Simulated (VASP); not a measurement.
These are PBE GGA, VASP's PBE PAW potentials (set 64) (plane waves; VASP 6.6.1) values and carry that method's errors.

VASP input:

KPOINTS:
```
Automatic mesh
0
Gamma
1 1 1
0 0 0
```

File POSCAR:
```
GaIn31P32
1
   11.9995217332     0.0000000000     0.0000000000
    0.0000000000    11.9995217332    -0.0000000000
   -0.0000000000    -0.0000000000    11.9995217332
In P Ga
31 32 1
Direct
  0.5000000000   0.0000000000   0.0000000000
  0.7500000000   0.2500000000   0.0000000000
  0.7500000000   0.0000000000   0.2500000000
  0.0000000000   0.0000000000   0.0000000000
  0.2500000000   0.2500000000   0.0000000000
  0.5000000000   0.5000000000   0.0000000000
  0.7500000000   0.7500000000   0.0000000000
  0.2500000000   0.0000000000   0.2500000000
  0.5000000000   0.2500000000   0.2500000000
  0.7500000000   0.5000000000   0.2500000000
  0.5000000000   0.0000000000   0.5000000000
  0.7500000000   0.2500000000   0.5000000000
  0.7500000000   0.0000000000   0.7500000000
  0.0000000000   0.5000000000   0.0000000000
  0.2500000000   0.7500000000   0.0000000000
  0.0000000000   0.2500000000   0.2500000000
  0.2500000000   0.5000000000   0.2500000000
  0.5000000000   0.7500000000   0.2500000000
  0.0000000000   0.0000000000   0.5000000000
  0.2500000000   0.2500000000   0.5000000000
  0.7500000000   0.7500000000   0.5000000000
  0.2500000000   0.0000000000   0.7500000000
  0.5000000000   0.2500000000   0.7500000000
  0.7500000000   0.5000000000   0.7500000000
  0.0000000000   0.7500000000   0.2500000000
  0.0000000000   0.5000000000   0.5000000000
  0.2500000000   0.7500000000   0.5000000000
  0.0000000000   0.2500000000   0.7500000000
  0.2500000000   0.5000000000   0.7500000000
  0.5000000000   0.7500000000   0.7500000000
  0.0000000000   0.7500000000   0.7500000000
  0.6250000000   0.1250000000   0.1250000000
  0.8750000000   0.3750000000   0.1250000000
  0.8750000000   0.1250000000   0.3750000000
  0.1250000000   0.1250000000   0.1250000000
  0.3750000000   0.3750000000   0.1250000000
  0.6250000000   0.6250000000   0.1250000000
  0.8750000000   0.8750000000   0.1250000000
  0.3750000000   0.1250000000   0.3750000000
  0.6253970000   0.3789800000   0.3783840000
  0.8750000000   0.6250000000   0.3750000000
  0.6250000000   0.1250000000   0.6250000000
  0.8750000000   0.3750000000   0.6250000000
  0.8750000000   0.1250000000   0.8750000000
  0.1250000000   0.6250000000   0.1250000000
  0.3750000000   0.8750000000   0.1250000000
  0.1250000000   0.3750000000   0.3750000000
  0.3759010000   0.6266260000   0.3753440000
  0.6250000000   0.8750000000   0.3750000000
  0.1250000000   0.1250000000   0.6250000000
  0.3760340000   0.3789900000   0.6264110000
  0.6229730000   0.6215120000   0.6264810000
  0.8750000000   0.8750000000   0.6250000000
  0.3750000000   0.1250000000   0.8750000000
  0.6250000000   0.3750000000   0.8750000000
  0.8750000000   0.6250000000   0.8750000000
  0.1250000000   0.8750000000   0.3750000000
  0.1250000000   0.6250000000   0.6250000000
  0.3750000000   0.8750000000   0.6250000000
  0.1250000000   0.3750000000   0.8750000000
  0.3750000000   0.6250000000   0.8750000000
  0.6250000000   0.8750000000   0.8750000000
  0.1250000000   0.8750000000   0.8750000000
  0.4995470000   0.4976530000   0.5032850000
```

**INCAR**
```
ALGO = Fast
EDIFF = 1E-5
EDIFFG = -0.03
ENCUT = 400
GGA = PE
IBRION = 2
ISIF = 2
ISMEAR = 0
ISYM = 0
LASPH = .TRUE.
LCHARG = .FALSE.
LMAXMIX = 4
LREAL = Auto
LWAVE = .FALSE.
NELECT = 258.0
NELM = 100
NELMIN = 4
NSW = 60
PREC = Normal
SIGMA = 0.05
SYSTEM = GaIn31P32
```

POTCAR, in this order: In P Ga (PBE.64 set). Program: vasp_gam.

The resulting files:

OSZICAR:
```
       N       E                     dE             d eps       ncg     rms          rms(c)
DAV:   1     0.157252494778E+04    0.15725E+04   -0.88927E+04   324   0.109E+03
DAV:   2    -0.757522466094E+02   -0.16483E+04   -0.15760E+04   416   0.195E+02
DAV:   3    -0.264706757433E+03   -0.18895E+03   -0.18577E+03   392   0.691E+01
DAV:   4    -0.271225007346E+03   -0.65182E+01   -0.64731E+01   384   0.145E+01
DAV:   5    -0.271409296904E+03   -0.18429E+00   -0.18372E+00   416   0.255E+00    0.308E+01
RMM:   6    -0.257802458984E+03    0.13607E+02   -0.26882E+01   324   0.658E+00    0.179E+01
RMM:   7    -0.257031994117E+03    0.77046E+00   -0.30700E+01   324   0.677E+00    0.610E+00
RMM:   8    -0.256511148690E+03    0.52085E+00   -0.51731E+00   324   0.362E+00    0.243E+00
RMM:   9    -0.256509495054E+03    0.16536E-02   -0.51149E-01   330   0.138E+00    0.102E+00
RMM:  10    -0.256514136895E+03   -0.46418E-02   -0.10379E-01   369   0.555E-01    0.910E-01
RMM:  11    -0.256525861549E+03   -0.11725E-01   -0.22340E-02   332   0.243E-01    0.133E+00
RMM:  12    -0.256509262121E+03    0.16599E-01   -0.11762E-01   408   0.437E-01    0.230E-01
RMM:  13    -0.256510682387E+03   -0.14203E-02   -0.70619E-03   352   0.138E-01    0.225E-01
RMM:  14    -0.256511351207E+03   -0.66882E-03   -0.18854E-03   332   0.659E-02    0.312E-01
RMM:  15    -0.256509870131E+03    0.14811E-02   -0.24791E-03   324   0.756E-02    0.144E-01
RMM:  16    -0.256509744267E+03    0.12586E-03   -0.18200E-03   325   0.548E-02    0.690E-02
RMM:  17    -0.256509773299E+03   -0.29032E-04   -0.13775E-04   315   0.224E-02    0.686E-02
RMM:  18    -0.256509769858E+03    0.34416E-05   -0.54701E-05   271   0.106E-02
   1 F= -.25650977E+03 E0= -.25650977E+03  d E =-.256510E+03
       N       E                     dE             d eps       ncg     rms          rms(c)
DAV:   1    -0.256623577922E+03   -0.11380E+00   -0.40956E+00   360   0.323E+00    0.105E+00
RMM:   2    -0.256644547055E+03   -0.20969E-01   -0.24430E-01   324   0.947E-01    0.244E-01
RMM:   3    -0.256647999494E+03   -0.34524E-02   -0.41965E-02   328   0.432E-01    0.202E-01
RMM:   4    -0.256648316356E+03   -0.31686E-03   -0.78955E-03   365   0.192E-01    0.164E-01
RMM:   5    -0.256648291992E+03    0.24363E-04   -0.25756E-03   325   0.904E-02    0.708E-02
RMM:   6    -0.256648249470E+03    0.42522E-04   -0.48750E-04   322   0.443E-02    0.231E-02
RMM:   7    -0.256648253865E+03   -0.43941E-05   -0.16176E-04   309   0.214E-02    0.203E-02
RMM:   8    -0.256648257861E+03   -0.39966E-05   -0.34174E-05   240   0.105E-02
   2 F= -.25664826E+03 E0= -.25664826E+03  d E =-.138488E+00
       N       E                     dE             d eps       ncg     rms          rms(c)
DAV:   1    -0.256679147116E+03   -0.30893E-01   -0.79759E+00   324   0.447E+00    0.162E+00
RMM:   2    -0.256719808973E+03   -0.40662E-01   -0.47548E-01   324   0.132E+00    0.351E-01
RMM:   3    -0.256726224435E+03   -0.64155E-02   -0.81362E-02   328   0.600E-01    0.311E-01
RMM:   4    -0.256726779299E+03   -0.55486E-03   -0.15276E-02   359   0.266E-01    0.248E-01
RMM:   5    -0.256726747961E+03    0.31338E-04   -0.48028E-03   325   0.125E-01    0.103E-01
RMM:   6    -0.256726682129E+03    0.65832E-04   -0.94574E-04   332   0.623E-02    0.378E-02
RMM:   7    -0.256726694873E+03   -0.12744E-04   -0.28566E-04   325   0.284E-02    0.358E-02
RMM:   8    -0.256726700252E+03   -0.53782E-05   -0.40474E-05   245   0.125E-02
   3 F= -.25672670E+03 E0= -.25672670E+03  d E =-.216930E+00
       N       E                     dE             d eps       ncg     rms          rms(c)
DAV:   1    -0.256760484338E+03   -0.33789E-01   -0.11422E+00   356   0.179E+00    0.636E-01
RMM:   2    -0.256766714904E+03   -0.62306E-02   -0.84637E-02   324   0.569E-01    0.158E-01
RMM:   3    -0.256768124543E+03   -0.14096E-02   -0.17974E-02   345   0.264E-01    0.131E-01
RMM:   4    -0.256767982301E+03    0.14224E-03   -0.22577E-03   326   0.109E-01    0.678E-02
RMM:   5    -0.256768000982E+03   -0.18681E-04   -0.88059E-04   326   0.588E-02    0.237E-02
RMM:   6    -0.256767997346E+03    0.36357E-05   -0.23944E-04   345   0.286E-02    0.186E-02
RMM:   7    -0.256768003874E+03   -0.65276E-05   -0.63727E-05   271   0.141E-02
   4 F= -.25676800E+03 E0= -.25676800E+03  d E =-.413036E-01
       N       E                     dE             d eps       ncg     rms          rms(c)
DAV:   1    -0.256773039767E+03   -0.50424E-02   -0.90114E-01   356   0.159E+00    0.567E-01
RMM:   2    -0.256777959352E+03   -0.49196E-02   -0.66641E-02   324   0.502E-01    0.142E-01
RMM:   3    -0.256779081268E+03   -0.11219E-02   -0.14273E-02   345   0.234E-01    0.118E-01
RMM:   4    -0.256778970459E+03    0.11081E-03   -0.17895E-03   326   0.964E-02    0.610E-02
RMM:   5    -0.256778986666E+03   -0.16207E-04   -0.69764E-04   326   0.522E-02    0.215E-02
RMM:   6    -0.256778982359E+03    0.43069E-05   -0.18417E-04   339   0.255E-02    0.162E-02
RMM:   7    -0.256778988033E+03   -0.56742E-05   -0.54553E-05   258   0.130E-02
   5 F= -.25677899E+03 E0= -.25677899E+03  d E =-.522878E-01
       N       E                     dE             d eps       ncg     rms          rms(c)
DAV:   1    -0.256785865438E+03   -0.68831E-02   -0.53009E-01   356   0.126E+00    0.443E-01
RMM:   2    -0.256788968365E+03   -0.31029E-02   -0.37952E-02   324   0.400E-01    0.988E-02
RMM:   3    -0.256789622692E+03   -0.65433E-03   -0.74440E-03   340   0.188E-01    0.945E-02
RMM:   4    -0.256789583786E+03    0.38906E-04   -0.96667E-04   329   0.786E-02    0.588E-02
RMM:   5    -0.256789577385E+03    0.64016E-05   -0.49214E-04   326   0.430E-02    0.152E-02
RMM:   6    -0.256789571827E+03    0.55581E-05   -0.83342E-05   316   0.206E-02
   6 F= -.25678957E+03 E0= -.25678957E+03  d E =-.105838E-01
       N       E                     dE             d eps       ncg     rms          rms(c)
DAV:   1    -0.256790086823E+03   -0.50944E-03   -0.95200E-02   376   0.535E-01    0.188E-01
RMM:   2    -0.256790676419E+03   -0.58960E-03   -0.70519E-03   324   0.172E-01    0.417E-02
RMM:   3    -0.256790782776E+03   -0.10636E-03   -0.12782E-03   334   0.801E-02    0.403E-02
RMM:   4    -0.256790775235E+03    0.75413E-05   -0.18359E-04   328   0.344E-02    0.233E-02
RMM:   5    -0.256790775376E+03   -0.14141E-06   -0.70549E-05   312   0.176E-02
   7 F= -.25679078E+03 E0= -.25679078E+03  d E =-.117873E-01
       N       E                     dE             d eps       ncg     rms          rms(c)
DAV:   1    -0.256792282040E+03   -0.15068E-02   -0.11164E-01   360   0.582E-01    0.212E-01
RMM:   2    -0.256792979545E+03   -0.69750E-03   -0.85167E-03   324   0.189E-01    0.473E-02
RMM:   3    -0.256793122793E+03   -0.14325E-03   -0.16401E-03   335   0.886E-02    0.414E-02
RMM:   4    -0.256793118366E+03    0.44270E-05   -0.24337E-04   333   0.383E-02    0.237E-02
RMM:   5    -0.256793119065E+03   -0.69872E-06   -0.82018E-05   321   0.194E-02
   8 F= -.25679312E+03 E0= -.25679312E+03  d E =-.234369E-02
```

File OUTCAR:
```
------------------------ aborting loop because EDIFF is reached ----------------------------------------
  FORCE on cell =-STRESS in cart. coord.  units (eV):
  Direction    XX          YY          ZZ          XY          YZ          ZX
  --------------------------------------------------------------------------------------
  Total       24.7513774     24.8270642     24.7704656     -0.0067998     -0.0013888      0.0428073
  in kB       22.9518736     23.0220578     22.9695741     -0.0063054     -0.0012879      0.0396951
  external PRESSURE =      22.9811685 kB  Pullay stress =       0.0000000 kB
  volume of cell :     1727.79
      direct lattice vectors                 reciprocal lattice vectors
    11.999521733  0.000000000  0.000000000     0.083336655  0.000000000  0.000000000
     0.000000000 11.999521733  0.000000000     0.000000000  0.083336655  0.000000000
     0.000000000  0.000000000 11.999521733     0.000000000  0.000000000  0.083336655
  FREE ENERGIE OF THE ION-ELECTRON SYSTEM (eV)
  ---------------------------------------------------
  free  energy   TOTEN  =      -256.7931190646 eV

  energy  without entropy=     -256.7931190646  energy(sigma->0) =     -256.79311906

 reached required accuracy - stopping structural energy minimisation
```
(Selected blocks of OUTCAR.)

**CONTCAR**
```
GaIn31P32
   1.00000000000000
    11.9995217331999999    0.0000000000000000    0.0000000000000000
     0.0000000000000000   11.9995217331999999    0.0000000000000000
     0.0000000000000000    0.0000000000000000   11.9995217331999999
  In              P               Ga
    31    32     1
Direct
     0.5000049848982098    0.0003378219735329    0.0000782215994709
     0.7500510403312558    0.2497191432882016    0.0005216671888739
     0.7499665452239834    0.0000537514768020    0.2501855018375033
     0.9999811799943260    0.9999687412163395    0.9999626838632771
     0.2502717438064894    0.2501549156688277    0.0001758136160913
     0.4999146424571084    0.4998053537912721    0.0002179448060451
     0.7499621692111020    0.7500368902129513    0.9997861027619479
     0.2502282388938171    0.0002308420068213    0.2502479510719963
     0.5007178927883336    0.2525520940024570    0.2525498336174599
     0.7477633365276694    0.4996626331047653    0.2524384728595164
     0.4999349711858787    0.0000306728745993    0.4999766724965416
     0.7477385437566992    0.2523445636398509    0.4996021999368093
     0.7499644997488982    0.9997806823132810    0.7499466010427448
     0.9998239768454965    0.4999604147961514    0.0003746060507060
     0.2497733663929845    0.7501950242224135    0.0005012982118298
     0.0000472970340820    0.2501684225450613    0.2501621848140184
     0.2524555807698510    0.5007142347232012    0.2524352806478690
     0.4995932151730056    0.7478466286828752    0.2521836959618386
     0.9998044632864627    0.0001034810874185    0.5000381743480906
     0.2522841232373380    0.2523817805158901    0.5008240109162994
     0.7475838129558646    0.7475696628554361    0.5008315910522519
     0.2500044156383170    0.0001415126835204    0.7500032682739719
     0.4995414623385098    0.2522373828244245    0.7479114152401191
     0.7479472595034756    0.5003085300276878    0.7480430553976062
     0.0001695387931018    0.7500844206679110    0.2500598863099813
     0.0000511209183568    0.4999506698229866    0.4998614705343602
     0.2522213899372829    0.7478826087837877    0.4993919489717552
     0.0003809125866076    0.2498165875881333    0.7500623454177210
     0.2518200284342060    0.4998737341531423    0.7482114794140750
     0.5004861156574442    0.7478342239050735    0.7480083947754125
     0.9996853109236010    0.7502041249298561    0.7498869522793258
     0.6246197033939336    0.1260381061592476    0.1263302154043626
     0.8738717251480741    0.3753038171768328    0.1262946660248449
     0.8739168331265746    0.1261628298354849    0.3752890080791306
     0.1249934392892563    0.1250085228892942    0.1249946729456849
     0.3751359713511525    0.3750546967228066    0.1256576332286461
     0.6249924377422318    0.6249568314596520    0.1251837140939095
     0.8749923868118282    0.8750342185290411    0.1249652744928746
     0.3751925518257040    0.1256707483652738    0.3752033789563871
     0.6174831797966140    0.3827506372338289    0.3828019424765569
     0.8747418899001588    0.6252531680705566    0.3752645885621024
     0.6249284843827115    0.1252557034982656    0.6249843426003102
     0.8750185701100737    0.3749086756233755    0.6250919504629054
     0.8750117823848520    0.1249227261627047    0.8750235002811808
     0.1259878771767175    0.6246182891703628    0.1262010089782325
     0.3753319904729293    0.8741640386621473    0.1261445767337290
     0.1255776160044289    0.3750969730539160    0.3750832199527250
     0.3825390843511905    0.6176699318492085    0.3825316780583378
     0.6250968687501742    0.8746055523752778    0.3753365906424236
     0.1260737054601206    0.1259262961867967    0.6246849168112055
     0.3820614287473757    0.3825119654520644    0.6181228746560720
     0.6175456996167293    0.6174064559944419    0.6180549627098489
     0.8738549835852107    0.8740387039001559    0.6246605179822876
     0.3752224478753999    0.1261032864026398    0.8739771110492132
     0.6250767710111671    0.3747342564110096    0.8751651589441770
     0.8740899028437160    0.6247668981945353    0.8740659891345018
     0.1260446062030751    0.8741572011686947    0.3752987206155512
     0.1250549610105619    0.6252423484724002    0.6248416400064907
     0.3750263574523269    0.8747658925748533    0.6250320144658866
     0.1259581889372313    0.3752588963548474    0.8742399375143374
     0.3748964982366588    0.6251599524311023    0.8752782549578286
     0.6246736397161115    0.8741276169518724    0.8740643133043141
     0.1249333013917978    0.8750426063561899    0.8750022411481758
     0.4997339366441503    0.5000916059264519    0.5005536594102453
```

The cell is charged, with a uniform compensating background. The supercell is sampled at Γ alone, which is coarse: total energies, pressure and levels can be off, energies of defects by several tenths of an eV.

The cell is a supercell with a defect, built from InP (zinc blende): Ga_In, charge -2. Ga has as many valence electrons as the In it replaces, so the two added electrons fill the bottom of the host's conduction band, not a level of the defect: this is no true charge state of Ga_In. The run is not spin-polarised, so no state with unpaired spins was tried.
